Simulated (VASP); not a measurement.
# TaO3 (Pm-3m) in VASP: further runs

The runs below take TaO3 through single point, relaxation of cell and atoms, with PBEsol.

All numbers are computed with VASP 6.6.1; they aren't measurements. Logs are shortened: lines on timing, memory, paths and dates and some standing lists are left out, and cuts for length are marked.

## 1. The cell of the first run

The structure is cubic, space group Pm-3m (No. 221). Conventional cell: a = 3.837 Å, b = 3.837 Å, c = 3.837 Å, α = 90.00°, β = 90.00°, γ = 90.00°. Ta (site symmetry m-3m) has 6 O at 1.92 Å within 2.5 Å. Within 2.5 Å of O (site symmetry 4/mmm) lie 2 Ta at 1.92 Å.

## 2. Single point, PBEsol

Contents of INCAR:

```
SYSTEM = TaO3
  PREC = Accurate
  ENCUT = 600
  EDIFF = 1E-6
  ISMEAR = 1
  SIGMA = 0.1
  LREAL = .False.
  LASPH = .True.
  NELM = 120
  ALGO = Normal
  ISIF = 2
  LWAVE = .False.
  LCHARG = .True.
  GGA = PS
  LELF = .True.
  LVHAR = .True.
  NBANDS = 22
  GGA_COMPAT = .False.
```

Contents of KPOINTS:

```
Automatic mesh
0
Gamma
  5 5 5
  0 0 0
```

Contents of POSCAR:

```
TaO3
1.0
    3.8370429224      0.0000000000      0.0000000000
    0.0000000000      3.8370429224      0.0000000000
    0.0000000000      0.0000000000      3.8370429224
Ta O
1 3
Direct
    0.0000000000      0.0000000000      0.0000000000
    0.5000000000      0.0000000000      0.0000000000
    0.0000000000      0.0000000000      0.5000000000
    0.0000000000      0.5000000000      0.0000000000
```

Potentials or basis: VASP PAW PBE potentials, release 64 (Ta_pv, O).

The run is started by

```bash
> cat potpaw_PBE.64/Ta_pv/POTCAR potpaw_PBE.64/O/POTCAR > POTCAR
> mpirun -np 1 vasp_std > vasp.out
```

OUTCAR:

```text
SYSTEM = TaO3
   PREC = Accurate
   ENCUT = 600
   EDIFF = 1E-6
   ISMEAR = 1
   LREAL = .False.
   LASPH = .True.
   NELM = 120
   ISIF = 2
   GGA = PS

 ion  position               nearest neighbor table
   1  0.000  0.000  0.000-   2 1.92   3 1.92   4 1.92   3 1.92   4 1.92   2 1.92
   2  0.500  0.000  0.000-   1 1.92   1 1.92
   3  0.000  0.000  0.500-   1 1.92   1 1.92
   4  0.000  0.500  0.000-   1 1.92   1 1.92

  LATTYP: Found a simple cubic cell.
 ALAT       =     3.8370429224

  Lattice vectors:

 A1 = (   3.8370429224,   0.0000000000,   0.0000000000)
 A2 = (   0.0000000000,   3.8370429224,   0.0000000000)
 A3 = (   0.0000000000,   0.0000000000,   3.8370429224)

Analysis of symmetry for initial positions (statically):
=====================================================================
 Subroutine PRICEL returns:
 Original cell was already a primitive cell.

 Routine SETGRP: Setting up the symmetry group for a
 simple cubic supercell.

 Subroutine GETGRP returns: Found 48 space group operations
 (whereof 48 operations were pure point group operations)
 out of a pool of 48 trial point group operations.

The static configuration has the point symmetry O_h .

Analysis of symmetry for dynamics (positions and initial velocities):
=====================================================================
 Subroutine PRICEL returns:
 Original cell was already a primitive cell.

 Routine SETGRP: Setting up the symmetry group for a
 simple cubic supercell.

 Subroutine GETGRP returns: Found 48 space group operations
 (whereof 48 operations were pure point group operations)
 out of a pool of 48 trial point group operations.

The dynamic configuration has the point symmetry O_h .

 Subroutine INISYM returns: Found 48 space group operations
 (whereof 48 operations are pure point group operations),
 and found     1 'primitive' translations

----------------------------------------------------------------------------------------

                                     Primitive cell

  volume of cell :      56.4924

  direct lattice vectors                    reciprocal lattice vectors
     3.837042922  0.000000000  0.000000000     0.260617361  0.000000000  0.000000000
     0.000000000  3.837042922  0.000000000     0.000000000  0.260617361  0.000000000
     0.000000000  0.000000000  3.837042922     0.000000000  0.000000000  0.260617361

  length of vectors
     3.837042922  3.837042922  3.837042922     0.260617361  0.260617361  0.260617361

  position of ions in fractional coordinates (direct lattice)
     0.000000000  0.000000000  0.000000000
     0.500000000  0.000000000  0.000000000
     0.000000000  0.000000000  0.500000000
     0.000000000  0.500000000  0.000000000

  ion indices of the primitive-cell ions
   primitive index   ion index
                 1           1
                 2           2
                 3           3
                 4           4

----------------------------------------------------------------------------------------

 KPOINTS: Automatic mesh

Automatic generation of k-mesh.
 Grid dimensions read from file:
 generate k-points for:    5    5    5

 Generating k-lattice:

  Cartesian coordinates                     Fractional coordinates (reciprocal lattice)
     0.052123472  0.000000000  0.000000000     0.200000000  0.000000000  0.000000000
     0.000000000  0.052123472  0.000000000     0.000000000  0.200000000  0.000000000
     0.000000000  0.000000000  0.052123472     0.000000000  0.000000000  0.200000000

  Length of vectors
     0.052123472  0.052123472  0.052123472

  Shift w.r.t. Gamma in fractional coordinates (k-lattice)
     0.000000000  0.000000000  0.000000000

 Subroutine IBZKPT returns following result:
 ===========================================

 Found     10 irreducible k-points:

 Following reciprocal coordinates:
            Coordinates               Weight
  0.000000  0.000000  0.000000      1.000000
  0.200000  0.000000  0.000000      6.000000
  0.400000  0.000000  0.000000      6.000000
  0.200000  0.200000  0.000000     12.000000
  0.400000  0.200000  0.000000     24.000000
  0.400000  0.400000  0.000000     12.000000
  0.200000  0.200000  0.200000      8.000000
  0.400000  0.200000  0.200000     24.000000
  0.400000  0.400000  0.200000     24.000000
  0.400000  0.400000  0.400000      8.000000
   k-points           NKPTS =     10   k-points in BZ     NKDIM =     10   number of bands    NBANDS=     22
   number of dos      NEDOS =    301   number of ions     NIONS =      4
   total plane-waves  NPLWV =  32768
   dimension x,y,z NGX =    32 NGY =   32 NGZ =   32
   dimension x,y,z NGXF=    64 NGYF=   64 NGZF=   64
   ions per type =               1   3
   NGX,Y,Z   is equivalent  to a cutoff of  13.86, 13.86, 13.86 a.u.
   NGXF,Y,Z  is equivalent  to a cutoff of  27.73, 27.73, 27.73 a.u.
 SYSTEM =  TaO3
   PREC   = accura    normal or accurate (medium, high low for compatibility)
   ISTART =      0    job   : 0-new  1-cont  2-samecut
   ICHARG =      2    charge: 1-file 2-atom 10-const
   ISPIN  =      1    spin polarized calculation?
   LNONCOLLINEAR =      F non collinear calculations
   LSORBIT =      F    spin-orbit coupling
   LASPH  =      T    aspherical Exc in radial PAW
   ENCUT  =  600.0 eV  44.10 Ry    6.64 a.u.   7.66  7.66  7.66*2*pi/ulx,y,z
   NELM   =    120;   NELMIN=  2; NELMDL= -5     # of ELM steps
   EDIFF  = 0.1E-05   stopping-criterion for ELM
   LREAL  =      F    real-space projection
[... 7 lines left out ...]
   TEBEG  =    0.0;   TEEND  =   0.0 temperature during run
   PSTRESS=    0.0 pullay stress
   NELECT =      29.0000    total number of electrons
   NUPDOWN=      -1.0000    fix difference up-down
   EMIN   =  10.00;   EMAX   =-10.00  energy-range for DOS
   EFERMI =   0.00;   METHOD = LEGACY
   ISMEAR =     1;   SIGMA  =   0.10  broadening in eV -4-tet -1-fermi 0-gaus
   EFERMI_NEDOS =   21; number of points for ismear=-14 and -15
   IALGO  =     38    algorithm
   IMIX   =      4    mixing-type and parameters
     AMIX     =   0.40;   BMIX     =  1.00
     AMIX_MAG =   1.60;   BMIX_MAG =  1.00
  volume/ion in A,a.u.               =      14.12        95.31
  Fermi-wavevector in a.u.,A,eV,Ry     =   1.310823  2.477097 23.378318  1.718258
  Thomas-Fermi vector in A             =   2.441327
   LORBIT       =      0    0 simple, 1 ext, 2 COOP (PROOUT), +10 PAW based schemes
   GGA     = PS    functional components
   LHFCALC =     F    Hartree Fock is set to
   AEXX    =    0.0000 exact exchange contribution
   IVDW    =     0    specifies the selected vdW correction
   LEPSILON=     F    determine dielectric tensor
   LRPA    =     F    only Hartree local field effects (RPA)
 non-spin polarized calculation
 Methfessel and Paxton  Order N= 1 SIGMA  =   0.10
  energy-cutoff  :      600.00
  volume of cell :       56.49
 maximum number of plane-waves:      1895
 NGX is ok and might be reduce to    32
   NGX = 15   NGY = 15   NGZ = 15

 number of electron      29.0000001 magnetization

 Free energy of the ion-electron system (eV)
  ---------------------------------------------------
  ext. energy  EPLUGINS =         0.00000000
  ---------------------------------------------------
  free energy    TOTEN  =       -36.99516724 eV

  energy without entropy =      -36.99602751  energy(sigma->0) =      -36.99545400

 E-fermi :  -0.6991     XC(G=0):  -9.7129

 val. band max:       -0.7464931652   @ k =   0.4000   0.2000   0.2000
 cond. band min:      -0.2905029449   @ k =   0.4000   0.4000   0.4000
 fundamental gap:      0.4559902203
 Fermi energy:        -0.6990840532

 k-point     1 :       0.0000    0.0000    0.0000
  band No.  band energies     occupation
      1     -33.6713      2.00000
      2     -33.6713      2.00000
      3     -33.6713      2.00000
      4     -18.0902      2.00000
      5     -17.3453      2.00000
      6     -17.3453      2.00000
[... 14 lines left out ...]
     21       8.1109      0.00000
     22      14.0516      0.00000

 k-point     2 :       0.2000    0.0000    0.0000
  band No.  band energies     occupation
      1     -33.7259      2.00000
      2     -33.6692      2.00000
      3     -33.6692      2.00000
      4     -17.9373      2.00000
      5     -17.3379      2.00000
      6     -16.9990      2.00000
[... 14 lines left out ...]
     21       9.5831      0.00000
     22      13.0428      0.00000

 k-point     3 :       0.4000    0.0000    0.0000
  band No.  band energies     occupation
      1     -33.8122      2.00000
      2     -33.6658      2.00000
      3     -33.6658      2.00000
      4     -17.8278      2.00000
      5     -17.3259      2.00000
      6     -16.1567      2.00000
[... 14 lines left out ...]
     21      10.2695      0.00000
     22      12.1022      0.00000

 k-point     4 :       0.2000    0.2000    0.0000
  band No.  band energies     occupation
      1     -33.7241      2.00000
      2     -33.7234      2.00000
      3     -33.6671      2.00000
      4     -17.7555      2.00000
      5     -17.0921      2.00000
      6     -16.9189      2.00000
[... 14 lines left out ...]
     21      10.4759      0.00000
     22      13.2469      0.00000

 k-point     5 :       0.4000    0.2000    0.0000
  band No.  band energies     occupation
      1     -33.8099      2.00000
      2     -33.7202      2.00000
      3     -33.6637      2.00000
      4     -17.6485      2.00000
      5     -17.0057      2.00000
      6     -16.1458      2.00000
[... 14 lines left out ...]
     21      11.0786      0.00000
     22      12.6234      0.00000

 k-point     6 :       0.4000    0.4000    0.0000
  band No.  band energies     occupation
      1     -33.8062      2.00000
      2     -33.8060      2.00000
      3     -33.6604      2.00000
      4     -17.5626      2.00000
      5     -16.1577      2.00000
      6     -16.1072      2.00000
[... 14 lines left out ...]
     21      12.2745      0.00000
     22      12.6032      0.00000

 k-point     7 :       0.2000    0.2000    0.2000
  band No.  band energies     occupation
      1     -33.7223      2.00000
      2     -33.7212      2.00000
      3     -33.7212      2.00000
      4     -17.4360      2.00000
      5     -16.9108      2.00000
      6     -16.9108      2.00000
[... 14 lines left out ...]
     21      10.4909      0.00000
     22      13.6610      0.00000

 k-point     8 :       0.4000    0.2000    0.2000
  band No.  band energies     occupation
      1     -33.8076      2.00000
      2     -33.7184      2.00000
      3     -33.7177      2.00000
      4     -17.2559      2.00000
      5     -16.8977      2.00000
      6     -16.1352      2.00000
[... 14 lines left out ...]
     21      11.4296      0.00000
     22      12.9007      0.00000

 k-point     9 :       0.4000    0.4000    0.2000
  band No.  band energies     occupation
      1     -33.8039      2.00000
      2     -33.8037      2.00000
      3     -33.7145      2.00000
      4     -17.0700      2.00000
      5     -16.1467      2.00000
      6     -16.0973      2.00000
[... 14 lines left out ...]
     21      12.4820      0.00000
     22      12.6463      0.00000

 k-point    10 :       0.4000    0.4000    0.4000
  band No.  band energies     occupation
      1     -33.8004      2.00000
      2     -33.8000      2.00000
      3     -33.8000      2.00000
      4     -16.1721      2.00000
      5     -16.0811      2.00000
      6     -16.0811      2.00000
[... 14 lines left out ...]
     21      13.5702      0.00000
     22      13.5702      0.00000

------------------------ aborting loop because EDIFF is reached ----------------------------------------

  FORCE on cell =-STRESS in cart. coord.  units (eV):
  Direction    XX          YY          ZZ          XY          YZ          ZX
  --------------------------------------------------------------------------------------
  -------------------------------------------------------------------------------------
  Total        5.5265085      5.5265085      5.5265085     -0.0000000     -0.0000000     -0.0000000
  in kB      156.7369731    156.7369731    156.7369731     -0.0000000     -0.0000000     -0.0000000
  external PRESSURE =     156.7369731 kB  Pullay stress =       0.0000000 kB

 VOLUME and BASIS-vectors are now :
 -----------------------------------------------------------------------------
  energy-cutoff  :      600.00
  volume of cell :       56.49
      direct lattice vectors                 reciprocal lattice vectors
     3.837042922  0.000000000  0.000000000     0.260617361  0.000000000  0.000000000
     0.000000000  3.837042922  0.000000000     0.000000000  0.260617361  0.000000000
     0.000000000  0.000000000  3.837042922     0.000000000  0.000000000  0.260617361

 POSITION                                       TOTAL-FORCE (eV/Angst)
 -----------------------------------------------------------------------------------
      0.00000      0.00000      0.00000         0.000000      0.000000      0.000000
      1.91852      0.00000      0.00000         0.000000      0.000000      0.000000
      0.00000      0.00000      1.91852         0.000000      0.000000      0.000000
      0.00000      1.91852      0.00000         0.000000      0.000000      0.000000
 -----------------------------------------------------------------------------------
    total drift:                                0.000000      0.000000     -0.000000

  FREE ENERGIE OF THE ION-ELECTRON SYSTEM (eV)
  ---------------------------------------------------
  free  energy   TOTEN  =       -36.9951672424 eV

  energy  without entropy=      -36.9960275126  energy(sigma->0) =      -36.99545400
```

Run time: 26 s. Hardware: 1 thread of Intel Xeon (Emerald Rapids), shared host; peak memory 0.18 GiB.

Results:

```yaml
Free_energy: -36.9952 eV
Pressure: 15.7 GPa
Band_gap_on_the_k_mesh: zero (an odd number of electrons rules out a gap without spin polarisation)
```

Caveat: the cell stands under pressure; the PAW data sets were made with another functional, which shifts forces and pressure a little; spin-orbit coupling is left out, which moves the levels of the heavy elements; an odd number of electrons without spin polarisation forces a metal; a magnetic or distorted state may lie lower.

(Continued in part 2 of 2.)

The gap in the log of VASP goes by the Fermi energy; the results here count the filled bands.